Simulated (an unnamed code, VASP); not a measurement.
# AlPt3N in two plane-wave programs

Aim: how closely do two programs agree when they are given the same cell, functional and k mesh? The cell is generated by rule, not measured, and may not be a known phase. The cell is taken from a series of runs on this material, whose earlier steps may have relaxed, scaled, displaced or heated it; both programs get it as it stands.

Method: plane waves, with VASP 6.6.1 beside it; RPBE, in the unnamed code.

The structure was built from a prototype and need not be the compound's stable phase.

**1. The structure**

The structure is trigonal, space group R3m (No. 160). Conventional cell: a = 5.952 Å, b = 5.952 Å, c = 7.290 Å, α = 90.00°, β = 90.00°, γ = 120.00°. Nearest to Al lie 12 Pt at 2.94 to 3.01 Å. Nearest to Pt lie 2 N at 2.09 to 2.12 Å. Nearest to N lie 6 Pt at 2.09 to 2.12 Å. Farther neighbours and most contacts between anions are not listed.

**2. The unnamed code: single point, RPBE, pair 1**

The unnamed code runs on its default PAW (the set named soft_2) files.

A single point takes one fixed geometry, so differences don't come from the geometry; what else differs is listed under the comparison.

The input, input.yaml:

```yaml
crystal:
  lattice:
    - [4.2086436197, 0.0, 0.0]
    - [0.0, 4.2086436197, 0.0]
    - [0.0, 0.0, 4.2086436197]
  atoms:
    - { symbol: Al, position: [0.0048690449, -0.0048690449, -0.0048690449] }
    - { symbol: Pt, position: [0.4989924355, 0.5010075645, -0.0009477188] }
    - { symbol: Pt, position: [0.4989924355, -0.0009477188, 0.5010075645] }
    - { symbol: Pt, position: [0.0009477188, 0.5010075645, 0.5010075645] }
    - { symbol: "N", position: [0.5054872811, 0.4945127189, 0.4945127189] }
kpoints:
  mp_grid: { grid: [8, 8, 8] }
hamiltonian:
  xc: rpbe
scf:
  occupations: { method: methfessel_paxton, width: 0.2 }
output:
  forces: true
  stress: true
  eigenvalues: true
```

Started as:

```console
dft run input.yaml --threads 8 --pin off --max-ram 14336MiB --backend cpu --events-out ev --progress --plain --runs-dir out
```

Numbers of over 12 decimals in the logs are rounded to 6 here.

The log of the run:

```text
Engine: dft, aarch64-unknown-linux-gnu
Pseudopotentials: kind: paw
Pseudopotential: Al, paw, valence charge 3, recommended cutoff 420 eV (normal), Al.paw
Pseudopotential: Pt, paw, valence charge 18, recommended cutoff 420 eV (normal), Pt.paw
Pseudopotential: N, paw, valence charge 5, recommended cutoff 420 eV (normal), N.paw
Functional definition: RPBE
  parameter kappa = 0.804
  parameter beta = 0.066725
  exchange = rpbe_x(kappa = kappa, mu = beta*pi^2/3)
  correlation = pbe_c(beta = beta)
Crystal: 5 atoms, lattice volume = 74.546 Å³
Basis set: ecut = 420 eV, 1419 PW (Γ), exchange–correlation on 60×60×60 points (8 copies of the dense FFT grid, shifted against one another)
Bands: 38, of which v1, the nominal top of the filled ones, is band 31 counted from 1 (30 counted from 0)
Symmetry: 6 space group operations
Space group: R3m (ITA 160), of the structure as read, at distance tolerance 4.2e-5 Å
k-points: 65 of 512 (time reversal used)
Non-local potential: Al, projectors of the file, l = 0: 2, l = 1: 2, l = 2: 1
Non-local potential: Pt, projectors of the file, l = 0: 3, l = 1: 2, l = 2: 2, l = 3: 1
Non-local potential: N, projectors of the file, l = 0: 2, l = 1: 2, l = 2: 1
PAW form: soft (Blöchl's): semilocal exchange-correlation on the pseudo side does not see the compensation charge
PAW frozen core: Al, regenerated for the run's functional, and the local potential with it (the file was generated under x = pbe(κ = 0.804, μ = 0.219515), c = pbe(β = 0.066725))
PAW frozen core: Pt, regenerated for the run's functional, and the local potential with it (the file was generated under x = pbe(κ = 0.804, μ = 0.219515), c = pbe(β = 0.066725))
PAW frozen core: N, regenerated for the run's functional, and the local potential with it (the file was generated under x = pbe(κ = 0.804, μ = 0.219515), c = pbe(β = 0.066725))
PAW one-centre angular grid: Al, 110 points (default); XC on 64 Gauss nodes
PAW one-centre angular grid: Pt, 590 points (default); XC on 64 Gauss nodes
PAW one-centre angular grid: N, 110 points (default); XC on 64 Gauss nodes
Initial density: superposition of atomic densities (neutral atoms: chi_scale 0, normalization atom), corrected by the library's trained network
Initial wavefunctions: pseudopotential atomic-orbital guess
Functional: x = rpbe, c = pbe(β = 0.066725)
SCF iter   1: F=—  HF=-38534.593042 eV  |F-HF|=—  |Δ(HF+E_count)|=         —  Δρ=1.17e-2  dr2=1.33e-1  ethr=1.77e-3  ⟨swp⟩=5.4  Hψ=8706  notcnv=0
preconditioner: auto → Kerker (q_TF=auto, 2.646 Å⁻¹)  [metal: Δε(μ)=0.059 eV  Ē_g=8.047 eV  σ=0.200 eV  W_gap=0.24  n_scr=26 (ndim 8)  ℏωp=26.5 eV  f_vac=0.000  D(μ)=1.98/eV (n_scr^D=18)]
SCF iter   2: F=—  HF=-38534.574364 eV  |F-HF|=—  |Δ(HF+E_count)|=   1.87e-2  S|Δr|=    0.00e0  Δρ=6.18e-3  dr2=4.33e-2  ethr=2.15e-4  ⟨swp⟩=1.0  Hψ=2990  notcnv=0
SCF iter   3: F=—  HF=-38534.565044 eV  |F-HF|=—  |Δ(HF+E_count)|=   9.32e-3  S|Δr|=    0.00e0  Δρ=1.26e-3  dr2=2.96e-3  ethr=6.99e-5  ⟨swp⟩=2.1  Hψ=3089  notcnv=0
SCF iter   4: F=—  HF=-38534.563947 eV  |F-HF|=—  |Δ(HF+E_count)|=   1.10e-3  S|Δr|=    0.00e0  Δρ=3.51e-4  dr2=1.07e-4  ethr=4.77e-6  ⟨swp⟩=2.0  Hψ=3147  notcnv=0
SCF iter   5: F=—  HF=-38534.563912 eV  |F-HF|=—  |Δ(HF+E_count)|=   3.53e-5  S|Δr|=    0.00e0  Δρ=6.01e-5  dr2=3.24e-6  ethr=1.73e-7  ⟨swp⟩=2.0  Hψ=3305  notcnv=0
SCF iter   6: F=—  HF=-38534.563841 eV  |F-HF|=—  |Δ(HF+E_count)|=   7.09e-5  S|Δr|=    0.00e0  Δρ=1.45e-5  dr2=1.54e-7  ethr=5.22e-9  ⟨swp⟩=2.0  Hψ=3582  notcnv=0
SCF iter   7: F=-38534.563841 eV  HF=-38534.563841 eV  |F-HF|=9.46e-11  |Δ(HF+E_count)|=   2.65e-9  S|Δr|=    0.00e0  Δρ=2.47e-6  dr2=3.82e-9  ethr=1.61e-10  ⟨swp⟩=7.6  Hψ=8389  notcnv=0
SCF 1 converged in 7 iterations: F = -38534.563841 eV  dr2 = 3.82e-9
  greatest PAW one-centre occupation: 1.000 electrons in one spin orbital (limit 2), on the Pt atom at site 3 (counted from 0), in its partial waves of l = 0
SCF converged after 7 iterations
Stability not checked: this state was not tested for a lower state beside it, because cold or Methfessel-Paxton smearing, or corrected tetrahedra, fill the levels in a way that the test cannot read (fill_not_monotonic; see scf.lower_state_search)
Free energy (F): -38534.563841 eV
Harris-Foulkes:  -38534.563841 eV  (|F-HF|=9.46e-11)
Internal energy: -38534.567927 eV  (E = F + TS)
E sigma→0 (E₀):  -38534.564862 eV
Entropy (-TS):   0.004086 eV (0.817 meV/atom)
Fermi energy:    17.156157 eV
--- Per-component energies (eV) ---
  E_band       = -656.609001
  E_kinetic    = 2066.630347
  E_local      = -6712.524164  (includes V_loc(G=0)·N_el)
  E_nonlocal   = 654.696973
  E_hartree    = 2614.811217
  E_xc         = -883.371852
  E_vxc        = -1009.887063  (∫ρ·V_xc dr)
  E_paw        = -29001.952223  (= ΣΔE_a)
  E_vpaw       = -885.151119  (= ΣTr[D̂ρ^β])
  E_aug_tail   = 0.000729  (compensation charges beyond the density's cutoff)
  E_ewald      = -7272.711437
  E_core_change = -0.147516  (= ΣΔE_core)
  E_smearing   = 0.004086  (= −TS)
  E_closure    = 0.000000  (closes the sum)
  Σ components = -38534.563841   (vs F -38534.563841, Δ=0.00e0)
--- Forces (eV/Å), atoms counted from 1 ---
  atom   1  Al     0.03928776    -0.03928776    -0.03928776
  atom   2  Pt    -0.05815403     0.05815403    -0.05695783
  atom   3  Pt    -0.05815403    -0.05695783     0.05815403
  atom   4  Pt     0.05695783     0.05815403     0.05815403
  atom   5  N      0.02006222    -0.02006222    -0.02006222
  max |Σ_I F_I| component: 2.54e-7 eV/Å
--- Stress (GPa, compression-positive) ---
        0.052876       0.003361       0.003361
        0.003361       0.052876      -0.003361
        0.003361      -0.003361       0.052876
  P = ⅓ Tr σ = 0.0529 GPa (0.529 kbar)
--- Band table (eV; the first three rows and the last of 65) ---
  k-point 0: bands = [... 27 lower, 16.3689, 16.3974, 16.3974, 16.3988, 17.9849, 17.9849, 17.9861, 18.4281, ... 3 higher]
  k-point 1: bands = [... 27 lower, 16.2449, 16.3218, 16.3250, 16.3993, 17.6262, 18.2990, 18.3009, 18.5568, ... 3 higher]
  k-point 2: bands = [... 27 lower, 15.8884, 16.1672, 16.1789, 16.4000, 17.5661, 18.5728, 19.0941, 19.0991, ... 3 higher]
  k-point 64: bands = [... 27 lower, 15.0240, 16.2039, 16.2041, 16.2041, 17.9114, 17.9114, 17.9142, 18.4569, ... 3 higher]
```

Run time: 1.7 s. Hardware: 8 threads of Arm Neoverse V2, shared host; peak memory 0.47 GiB.

The run ends at a pressure of 0.05 GPa, with forces up to 0.10 eV/Å.

**3. VASP: single point, RPBE, pair 1**

The same cell, functional, mesh and smearing now go to VASP, with its own data sets.

Lines of VASP's logs that name or quote its potential files are left out.

The input, INCAR:

```
SYSTEM = AlPt3N
PREC = Accurate
ENCUT = 600
EDIFF = 1E-06
NELM = 120
ISMEAR = 1
SIGMA = 0.2
LREAL = .FALSE.
ALGO = Normal
GGA = RP
NBANDS = 25
LASPH = .TRUE.
LORBIT = 11
LWAVE = .FALSE.
LCHARG = .FALSE.
ISIF = 2
GGA_COMPAT = .FALSE.
KPAR = 2
```

The input, POSCAR:

```
AlPt3N
1.0
    4.2086436197      0.0000000000      0.0000000000
    0.0000000000      4.2086436197      0.0000000000
    0.0000000000      0.0000000000      4.2086436197
Al Pt N
1 3 1
Direct
    0.0048690449      0.9951309551      0.9951309551
    0.4989924355      0.5010075645      0.9990522812
    0.4989924355      0.9990522812      0.5010075645
    0.0009477188      0.5010075645      0.5010075645
    0.5054872811      0.4945127189      0.4945127189
```

The input, KPOINTS:

```
Automatic mesh
0
Gamma
8 8 8
0 0 0
```

Potentials, in the order of the species: Al, Pt and N (PBE family, release 64).

Started as:

```console
mpirun -np 2 vasp_std
```

The log of the run:

```text
[banner, memory and clock lines left out]
running    2 mpi-ranks, on    1 nodes
 distrk:  each k-point on    1 cores,    2 groups
 distr:  one band on    1 cores,    1 groups

 POSCAR found type information on POSCAR AlPtN
 POSCAR found :  3 types and       5 ions
|                                                                             |
|               ----> ADVICE to this user running VASP <----                  |
|                                                                             |
|     You enforced a specific xc type in the INCAR file but a different       |
|     [... a line on the potential file left out ...]
|     I HOPE YOU KNOW WHAT YOU ARE DOING!                                     |
|                                                                             |

 LDA part: xc-table for (Slater+PW92), standard interpolation
 POSCAR, INCAR and KPOINTS ok, starting setup
 FFT: planning ... GRIDC
 FFT: planning ... GRID_SOFT
 FFT: planning ... GRID
 WAVECAR not read
 entering main loop
       N       E                     dE             d eps       ncg     rms          rms(c)
DAV:   1     0.237496316212E+03    0.23750E+03   -0.20414E+04  3250   0.158E+03
DAV:   2    -0.156761174143E+02   -0.25317E+03   -0.24298E+03  3855   0.317E+02
DAV:   3    -0.277603416395E+02   -0.12084E+02   -0.11818E+02  3898   0.685E+01
DAV:   4    -0.279359638391E+02   -0.17562E+00   -0.17516E+00  3727   0.885E+00
DAV:   5    -0.279383772815E+02   -0.24134E-02   -0.24099E-02  3942   0.102E+00    0.264E+01
DAV:   6    -0.263706232417E+02    0.15678E+01   -0.89104E+00  3999   0.217E+01    0.145E+01
DAV:   7    -0.261535873080E+02    0.21704E+00   -0.11883E+00  3939   0.820E+00    0.905E+00
DAV:   8    -0.261192937119E+02    0.34294E-01   -0.16438E-01  3495   0.260E+00    0.580E-01
DAV:   9    -0.261127611114E+02    0.65326E-02   -0.26573E-02  3800   0.104E+00    0.240E-01
DAV:  10    -0.261126994277E+02    0.61684E-04   -0.23339E-03  3707   0.343E-01    0.761E-02
DAV:  11    -0.261126540852E+02    0.45342E-04   -0.14978E-04  4193   0.952E-02    0.197E-02
DAV:  12    -0.261126547154E+02   -0.63015E-06   -0.22251E-05  3677   0.292E-02    0.143E-02
DAV:  13    -0.261126542480E+02    0.46739E-06   -0.76540E-06  3430   0.166E-02
   1 F= -.26112654E+02 E0= -.26114091E+02  d E =0.430951E-02
```

OUTCAR, selected parts (step 3):

```text
ion  position               nearest neighbor table
   1  0.005  0.995  0.995-   2 2.94   3 2.94   4 2.94   4 2.98   2 2.98   4 2.98   3 2.98   2 2.98
                             3 2.98   3 3.01   4 3.01   2 3.01
   2  0.499  0.501  0.999-   5 2.09   5 2.12   1 2.94   3 2.96   4 2.96   4 2.98   4 2.98   3 2.98
                             3 2.98   1 2.98   1 2.98   4 2.99   3 2.99   1 3.01
   3  0.499  0.999  0.501-   5 2.09   5 2.12   1 2.94   2 2.96   4 2.96   4 2.98   4 2.98   2 2.98
                             2 2.98   1 2.98   1 2.98   2 2.99   4 2.99   1 3.01
   4  0.001  0.501  0.501-   5 2.09   5 2.12   1 2.94   3 2.96   2 2.96   2 2.98   3 2.98   2 2.98
                             3 2.98   1 2.98   1 2.98   2 2.99   3 2.99   1 3.01
   5  0.505  0.495  0.495-   2 2.09   3 2.09   4 2.09   3 2.12   4 2.12   2 2.12

  LATTYP: Found a simple cubic cell.
 ALAT       =     4.2086436197

 Subroutine GETGRP returns: Found  6 space group operations
 (whereof  6 operations were pure point group operations)

The static configuration has the point symmetry C_3v.

 Found     65 irreducible k-points:

   k-points           NKPTS =     65   k-points in BZ     NKDIM =     65   number of bands    NBANDS=     25

   dimension x,y,z NGX =    36 NGY =   36 NGZ =   36
   dimension x,y,z NGXF=    72 NGYF=   72 NGZF=   72

   ENCUT  =  600.0 eV  44.10 Ry    6.64 a.u.   8.41  8.41  8.41*2*pi/ulx,y,z

   NELECT =      38.0000    total number of electrons

 k-points in reciprocal lattice and weights: Automatic mesh
   0.00000000  0.00000000  0.00000000       0.002
   0.12500000  0.00000000  0.00000000       0.012
   0.25000000  0.00000000  0.00000000       0.012
   0.37500000  0.00000000  0.00000000       0.012
   0.50000000  0.00000000  0.00000000       0.006
   0.12500000  0.12500000  0.00000000       0.012
   0.00000000  0.12500000  0.12500000       0.012
   0.25000000  0.12500000  0.00000000       0.023
   0.00000000  0.25000000  0.12500000       0.023
[...]
0.50000000  0.50000000  0.37500000       0.012
   0.50000000  0.50000000  0.50000000       0.002

 average (electrostatic) potential at core
       1 -72.7847       2 -64.8085       3 -64.8085       4 -64.8085       5 -61.6932

 E-fermi :   9.4957

 k-point     1 :       0.0000    0.0000    0.0000
  band No.  band energies     occupation
    ...
     15       7.0385      2.00000
     16       8.7248      2.00000
     17       8.7343      2.00000
     18       8.7343      2.00000
     19       8.7358      2.00000
     20      10.3306     -0.00000
     21      10.3306     -0.00000
     22      10.3317     -0.00000
     23      10.7558     -0.00000
     24      13.5408      0.00000
    ...

 k-point     2 :       0.1250    0.0000    0.0000
  band No.  band energies     occupation
    ...
     15       7.1954      2.00000
     16       8.6007      2.00000
     17       8.6587      2.00000
     18       8.6622      2.00000
     19       8.7362      2.00000
     20       9.9654     -0.00443
     21      10.6449     -0.00000
     22      10.6464     -0.00000
     23      10.8862     -0.00000
     24      13.5408      0.00000
    ...

 k-point     3 :       0.2500    0.0000    0.0000
  band No.  band energies     occupation
    ...
     15       7.0492      2.00000
     16       8.2443      2.00000
     17       8.5038      2.00000
     18       8.5156      2.00000
     19       8.7369      2.00000
     20       9.8986     -0.01526
     21      10.9019     -0.00000
     22      11.4406     -0.00000
     23      11.4455     -0.00000
     24      13.5508      0.00000
    ...

  Total        0.0052397      0.0052397      0.0052397      0.0021307     -0.0021307      0.0021307
  in kB        0.1126134      0.1126134      0.1126134      0.0457946     -0.0457946      0.0457946
  external PRESSURE =       0.1126134 kB  Pullay stress =       0.0000000 kB

  energy-cutoff  :      600.00
  volume of cell :       74.55
      direct lattice vectors                 reciprocal lattice vectors
     4.208643620  0.000000000  0.000000000     0.237606243  0.000000000  0.000000000
     0.000000000  4.208643620  0.000000000     0.000000000  0.237606243  0.000000000
     0.000000000  0.000000000  4.208643620     0.000000000  0.000000000  0.237606243

 POSITION                                       TOTAL-FORCE (eV/Angst)
 -----------------------------------------------------------------------------------
      0.02049      4.18815      4.18815         0.039833     -0.039833     -0.039833
      2.10008      2.10856      4.20466        -0.059383      0.059383     -0.069072
      2.10008      4.20466      2.10856        -0.059383     -0.069072      0.059383
      0.00399      2.10856      2.10856         0.069072      0.059383      0.059383
      2.12742      2.08123      2.08123         0.009861     -0.009861     -0.009861
 -----------------------------------------------------------------------------------
    total drift:                                0.000001     -0.000001     -0.000001

  FREE ENERGIE OF THE ION-ELECTRON SYSTEM (eV)
  ---------------------------------------------------
  free  energy   TOTEN  =       -26.1126542480 eV

  energy  without entropy=      -26.1169637576  energy(sigma->0) =      -26.11409075

 total charge
# of ion       s       p       d       tot
------------------------------------------
    1        0.360   0.258   0.000   0.618
    2        0.563   0.513   8.195   9.271
    3        0.563   0.513   8.195   9.271
    4        0.563   0.513   8.195   9.271
    5        1.213   2.434   0.000   3.647
--------------------------------------------------
tot          3.261   4.230  24.586  32.077

[... 3 further parts left out ...]
```

The run ends at a pressure of 0.01 GPa, with forces up to 0.11 eV/Å.

**4. Differences**

Known differences besides the potentials themselves: the data sets hold 62 valence electrons in the unnamed code (on its default PAW (the set named soft_2) files) and 38 in VASP; the cutoff is 420 eV in the unnamed code and 600 eV in VASP; the unnamed code makes its cores anew for this functional, VASP keeps those of its PBE data sets. Total energies have different zeros and are not compared.

Compared:

```
      quantity  unnamed  VASP  difference
pressure (GPa)    0.05  0.01       +0.04
```

Forces (eV/Å; atoms numbered as in POSCAR):

```
atom        unnamed x, y, z           VASP x, y, z
 Al1  0.039, -0.039, -0.039  0.040, -0.040, -0.040
 Pt2  -0.058, 0.058, -0.057  -0.059, 0.059, -0.069
 Pt3  -0.058, -0.057, 0.058  -0.059, -0.069, 0.059
 Pt4    0.057, 0.058, 0.058    0.069, 0.059, 0.059
  N5  0.020, -0.020, -0.020  0.010, -0.010, -0.010
```

The forces differ by 7.1 meV/Å r.m.s., which is 13.7 % of the r.m.s. force of 0.052 eV/Å (both taken over all components).

**5. The unnamed code: single point, RPBE, pair 2**

With cell and atoms fixed, the geometry can't cause a difference; cores, projectors, grids and the points listed under the comparison can.

The cell is taken from a series of runs on this material, whose earlier steps may have relaxed, scaled, displaced or heated it; both programs get it as it stands.

input.yaml, the sections that differ from step 2:

```yaml
crystal:
  lattice:
    - [4.2086436197, 0.0, 0.0]
    - [0.0, 4.2086436197, 0.0]
    - [0.0, 0.0, 4.2086436197]
  atoms:
    - { symbol: Al, position: [0.0097380897, -0.0097380897, -0.0097380897] }
    - { symbol: Pt, position: [0.4979848709, 0.5020151291, -0.0018954376] }
    - { symbol: Pt, position: [0.4979848709, -0.0018954376, 0.5020151291] }
    - { symbol: Pt, position: [0.0018954376, 0.5020151291, 0.5020151291] }
    - { symbol: "N", position: [0.5109745623, 0.4890254377, 0.4890254377] }
# kpoints, hamiltonian, scf, output: as in step 2
```

Started as:

```console
dft run input.yaml --threads 8 --pin off --max-ram 14336MiB --backend cpu --events-out ev --progress --plain --runs-dir out
```

The log of the run:

```text
[...]
Crystal: 5 atoms, lattice volume = 74.546 Å³
Basis set: ecut = 420 eV, 1419 PW (Γ), exchange–correlation on 60×60×60 points (8 copies of the dense FFT grid, shifted against one another)
Bands: 38, of which v1, the nominal top of the filled ones, is band 31 counted from 1 (30 counted from 0)
Symmetry: 6 space group operations
[...]
k-points: 65 of 512 (time reversal used)
[...]
k-point 0: bands = [... 27 lower, 16.3641, 16.3880, 16.3880, 16.3939, 18.0023, 18.0023, 18.0070, 18.4098, ... 3 higher]
  k-point 1: bands = [... 27 lower, 16.2388, 16.3126, 16.3248, 16.3951, 17.6421, 18.3127, 18.3182, 18.5451, ... 3 higher]
  k-point 2: bands = [... 27 lower, 15.8793, 16.1561, 16.2011, 16.3960, 17.5808, 18.5549, 19.1026, 19.1224, ... 3 higher]
  k-point 64: bands = [... 27 lower, 15.0209, 16.1978, 16.1983, 16.1983, 17.8927, 17.8927, 17.9037, 18.4542, ... 3 higher]
[key lines of the parts left out:]
SCF converged after 7 iterations
Free energy (F): -38534.572239 eV
Fermi energy:    17.156475 eV
P = ⅓ Tr σ = 0.2138 GPa (2.138 kbar)
```

It took 1.7 s on 8 threads of Arm Neoverse V2, shared host; peak memory 0.46 GiB.

The run ends at a pressure of 0.21 GPa, with forces up to 0.20 eV/Å.

(Part 1 of 2 ends here.)

[Lines on the potential files, build, host, timing and source positions are cut from VASP's logs without a mark.]

[Logs are printed without paths, hosts, clocks, repeated set-up lines and the standing remarks that a program may print on its own settings, such as how far it seeks lower states.]

[Hosts, paths, dates, database ids (printed as entryN), source tags and the programs' standing remarks are cut or masked in the printed files.]

[VASP runs that did not converge can be left out without a line of their own.]
